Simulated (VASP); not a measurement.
Input:

```
CELL_PARAMETERS angstrom
      3.58672     0.00000     0.00000
     -1.79336     3.10619     0.00000
      0.00000     0.00000    26.69172
ATOMIC_POSITIONS crystal
  O  0.33333 0.66667 0.30800
  O  0.00000 0.00000 0.41771
  O  0.66667 0.33333 0.36285
  O  0.66667 0.33333 0.52743
  O  0.33333 0.66667 0.47257
  O  0.33333 0.66667 0.63715
  O  0.00000 0.00000 0.58229
  O  0.66667 0.33333 0.69200
  Hf 0.00000 0.00000 0.33542
  Hf 0.66667 0.33333 0.44514
  Hf 0.33333 0.66667 0.55486
  Hf 0.00000 0.00000 0.66458
```

The numbers are results of PBE GGA, VASP's PBE PAW potentials (set 64) (plane waves; VASP), not measurements. Numerical set-up: PREC = Normal, EDIFF = 1E-5, 450 eV cut-off, 7×7×1 Γ-centred mesh, Gaussian smearing of 0.050 eV, potentials O Hf_pv.

The ions are relaxed. What does this cell relax into?

```
CELL_PARAMETERS angstrom
      3.58672     0.00000     0.00000
     -1.79336     3.10619     0.00000
      0.00000     0.00000    26.69172
ATOMIC_POSITIONS crystal
  O  0.33333 0.66667 0.30701
  O  0.00000 0.00000 0.41684
  O  0.66667 0.33333 0.36417
  O  0.66667 0.33333 0.52791
  O  0.33333 0.66667 0.47209
  O  0.33333 0.66667 0.63583
  O  0.00000 0.00000 0.58316
  O  0.66667 0.33333 0.69299
  Hf 0.00000 0.00000 0.33669
  Hf 0.66667 0.33333 0.44462
  Hf 0.33333 0.66667 0.55538
  Hf 0.00000 0.00000 0.66331
```

How much energy does the relaxation gain?

The energy (σ→0) changes by -6.4 meV/atom, in 8 ionic steps.

The cell is a thin slab with vacuum, built from HfO2 (fluorite, the high-temperature cubic form, which is unstable at 0 K; the monoclinic form is the stable one): (111) face.
